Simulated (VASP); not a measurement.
Level of theory: r2SCAN meta-GGA, VASP's PBE PAW potentials (set 64) (plane waves; VASP).

A VASP calculation is set up with these files.

### KPOINTS
```
Automatic mesh
0
Gamma
11 11 4
```

### INCAR
```
ALGO = Normal
NEDOS = 601
LCHARG = .False.
LMIXTAU = .True.
EDIFF = 1E-7
METAGGA = R2SCAN
LEFG = .True.
ISMEAR = -5
NELM = 100   # most electronic steps
LASPH = .True.   # aspherical one-centre terms
ENCUT = 520
ISIF = 2   # forces and stress, cell fixed
LORBIT = 11   # lm-projected
PREC = Accurate
SYSTEM = C
LWAVE = .False.
LREAL = .False.   # projection in real space or not
```

File POSCAR:
```
C
6.9576270
  0.1765786786  -0.3058431722   0.0000000000
  0.1765786786   0.3058431722   0.0000000000
  0.0000000000   0.0000000000   0.9999999752
C
4
Cart
  0.0000000000   0.0000000000   0.2499999938
  0.0000000000   0.0000000000   0.7499999814
  0.1765786786   0.1019479280   0.2499999938
  0.1765786786  -0.1019479280   0.7499999814
```

### KPOINTS_OPT
```
k-points along high-symmetry lines
6
Line-mode
Reciprocal
  0.000000   0.000000   0.000000 ! GAMMA
  0.000000   0.500000   0.000000 ! M

  0.000000   0.500000   0.000000 ! M
 -0.333333   0.666667   0.000000 ! K

 -0.333333   0.666667   0.000000 ! K
  0.000000   0.000000   0.000000 ! GAMMA

  0.000000   0.000000   0.000000 ! GAMMA
  0.000000   0.000000   0.500000 ! A

  0.000000   0.000000   0.500000 ! A
  0.000000   0.500000   0.500000 ! L

  0.000000   0.500000   0.500000 ! L
 -0.333333   0.666667   0.500000 ! H

 -0.333333   0.666667   0.500000 ! H
  0.000000   0.000000   0.500000 ! A

  0.000000   0.500000   0.500000 ! L
  0.000000   0.500000   0.000000 ! M

 -0.333333   0.666667   0.500000 ! H
 -0.333333   0.666667   0.000000 ! K
```

POTCAR, in this order: C (PBE.64 set). Program: vasp_std.

Output

### OSZICAR
```
       N       E                     dE             d eps       ncg     rms          rms(c)
DAV:   1     0.480761719419E+02    0.48076E+02   -0.84348E+03  1152   0.126E+03
DAV:   2    -0.414410592789E+02   -0.89517E+02   -0.82604E+02  1652   0.238E+02
DAV:   3    -0.454862355136E+02   -0.40452E+01   -0.40154E+01  1452   0.506E+01
DAV:   4    -0.455360600346E+02   -0.49825E-01   -0.49764E-01  1444   0.648E+00
DAV:   5    -0.455371630824E+02   -0.11030E-02   -0.11024E-02  1420   0.915E-01    0.828E+00
DAV:   6    -0.416139903752E+02    0.39232E+01   -0.20592E+00  1344   0.107E+01    0.605E+00
DAV:   7    -0.379538512310E+02    0.36601E+01   -0.34746E-01  1320   0.646E+00    0.132E+00
DAV:   8    -0.394816142109E+02   -0.15278E+01   -0.11677E+00  1276   0.896E+00    0.137E+00
DAV:   9    -0.403027766046E+02   -0.82116E+00   -0.12145E-01  1344   0.331E+00    0.747E-01
DAV:  10    -0.401151259034E+02    0.18765E+00   -0.16243E-02  1228   0.152E+00    0.621E-01
DAV:  11    -0.395258963492E+02    0.58923E+00   -0.21159E-01  1232   0.458E+00    0.207E-01
DAV:  12    -0.397273814377E+02   -0.20149E+00   -0.44680E-02  1192   0.248E+00    0.149E-01
DAV:  13    -0.397274410079E+02   -0.59570E-04   -0.29242E-04  1512   0.158E-01    0.142E-01
DAV:  14    -0.397516134086E+02   -0.24172E-01   -0.63353E-03  1224   0.964E-01    0.190E-01
DAV:  15    -0.397505537264E+02    0.10597E-02   -0.27068E-04  1380   0.178E-01    0.500E-02
DAV:  16    -0.397542463101E+02   -0.36926E-02   -0.13668E-03  1244   0.503E-01    0.254E-01
DAV:  17    -0.397543982572E+02   -0.15195E-03   -0.12402E-04  1248   0.131E-01    0.236E-01
DAV:  18    -0.397544745550E+02   -0.76298E-04   -0.36351E-05  1320   0.708E-02    0.191E-01
DAV:  19    -0.397545878205E+02   -0.11327E-03   -0.32753E-05  1252   0.793E-02    0.624E-02
DAV:  20    -0.397545983241E+02   -0.10504E-04   -0.45955E-06  1332   0.247E-02    0.532E-02
DAV:  21    -0.397546063159E+02   -0.79918E-05   -0.39096E-06  1356   0.207E-02    0.957E-03
DAV:  22    -0.397546108598E+02   -0.45439E-05   -0.10263E-06  1384   0.154E-02    0.385E-03
DAV:  23    -0.397546109603E+02   -0.10052E-06   -0.54748E-08   996   0.229E-03    0.258E-03
DAV:  24    -0.397546111102E+02   -0.14992E-06   -0.11205E-07  1004   0.278E-03    0.146E-03
DAV:  25    -0.397546113176E+02   -0.20737E-06   -0.27831E-07  1292   0.446E-03    0.154E-03
DAV:  26    -0.397546114546E+02   -0.13703E-06   -0.45950E-08   892   0.205E-03    0.134E-03
DAV:  27    -0.397546113021E+02    0.15250E-06   -0.68381E-09   732   0.933E-04    0.719E-04
DAV:  28    -0.397546113187E+02   -0.16558E-07   -0.28177E-09   680   0.623E-04
   1 F= -.39754611E+02 E0= -.39754611E+02  d E =0.000000E+00
       N       E                     dE             ncg
       N       E                     dE             ncg
```

### OUTCAR
```
------------------------ aborting loop because EDIFF is reached ----------------------------------------
  FORCE on cell =-STRESS in cart. coord.  units (eV):
  Direction    XX          YY          ZZ          XY          YZ          ZX
  --------------------------------------------------------------------------------------
  Total        0.0804463      0.0804463      0.0432333      0.0000000      0.0000000      0.0000000
  in kB        3.5429602      3.5429586      1.9040486      0.0000000      0.0000000      0.0000000
  external PRESSURE =       2.9966558 kB  Pullay stress =       0.0000000 kB
  volume of cell :       36.38
      direct lattice vectors                 reciprocal lattice vectors
     1.228568582 -2.127942713  0.000000000     0.406977687 -0.234968732  0.000000000
     1.228568582  2.127942713  0.000000000     0.406977687  0.234968732  0.000000000
     0.000000000  0.000000000  6.957626828     0.000000000  0.000000000  0.143727168
 POSITION                                       TOTAL-FORCE (eV/Angst)
 -----------------------------------------------------------------------------------
      0.00000      0.00000      1.73941        -0.000000     -0.000000      0.000000
      0.00000      0.00000      5.21822         0.000000     -0.000000      0.000000
      1.22857      0.70932      1.73941        -0.000000     -0.000000     -0.000000
      1.22857     -0.70932      5.21822         0.000000      0.000000     -0.000000
 -----------------------------------------------------------------------------------
    total drift:                               -0.000000     -0.000000      0.000000
  FREE ENERGIE OF THE ION-ELECTRON SYSTEM (eV)
  ---------------------------------------------------
  free  energy   TOTEN  =       -39.7546113187 eV

  energy  without entropy=      -39.7546113187  energy(sigma->0) =      -39.75461132

 total charge

# of ion       s       p       d       tot
------------------------------------------
    1        0.879   1.784   0.000   2.663
    2        0.879   1.784   0.000   2.663
    3        0.878   1.788   0.000   2.666
    4        0.878   1.788   0.000   2.666
--------------------------------------------------
tot          3.515   7.144   0.000  10.658
```
(Selected blocks of OUTCAR.)

File OUTCAR:
```
 val. band max:        3.7472756504   @ k =   0.3636   0.2727   0.0000

 cond. band min:       5.1171546926   @ k =   0.3636   0.2727   0.0000


 Fermi energy:         3.7973611396

 k-point     1 :       0.0000    0.0000    0.0000
  band No.  band energies     occupation
      1     -16.5688      2.00000
      2     -16.3460      2.00000
      3      -4.5253      2.00000
      4      -2.8527      2.00000
      5       1.1549      2.00000
      6       1.1549      2.00000
      7       1.1680      2.00000
      8       1.1680      2.00000
      9       8.4931      0.00000
     10      13.0755      0.00000
     11      13.0758      0.00000
     12      13.1147      0.00000

 k-point     2 :       0.0909    0.0000    0.0000
  band No.  band energies     occupation
      1     -16.3600      2.00000
      2     -16.1399      2.00000
      3      -4.2729      2.00000
      4      -2.6127      2.00000
      5       0.3178      2.00000
      6       0.3440      2.00000
      7       0.7236      2.00000
      8       0.7449      2.00000
      9       8.7438      0.00000
     10      13.1497      0.00000
     11      13.2236      0.00000
     12      13.9616      0.00000

 k-point     3 :       0.1818    0.0000    0.0000
  band No.  band energies     occupation
      1     -15.7364      2.00000
      2     -15.5244      2.00000
      3      -3.5223      2.00000
      4      -1.9022      2.00000
      5      -1.7211      2.00000
      6      -1.6693      2.00000
      7      -0.2399      2.00000
      8      -0.2095      2.00000
      9       9.4976      0.00000
     10      13.0184      0.00000
     11      13.1860      0.00000
     12      13.9545      0.00000

 k-point     4 :       0.2727    0.0000    0.0000
  band No.  band energies     occupation
      1     -14.7074      2.00000
      2     -14.5084      2.00000
      3      -4.2404      2.00000
      4      -4.1600      2.00000
      5      -2.2982      2.00000
      6      -1.2440      2.00000
...
```

For a metal the tetrahedron method with Blöchl corrections gives inexact stress and forces.

The compound is C in the graphite structure. It was relaxed first. Graphite is a semimetal: the 11 × 11 × 4 mesh misses the K point, near which the π bands meet, so the gap between the band edges printed above is an artefact of the mesh.
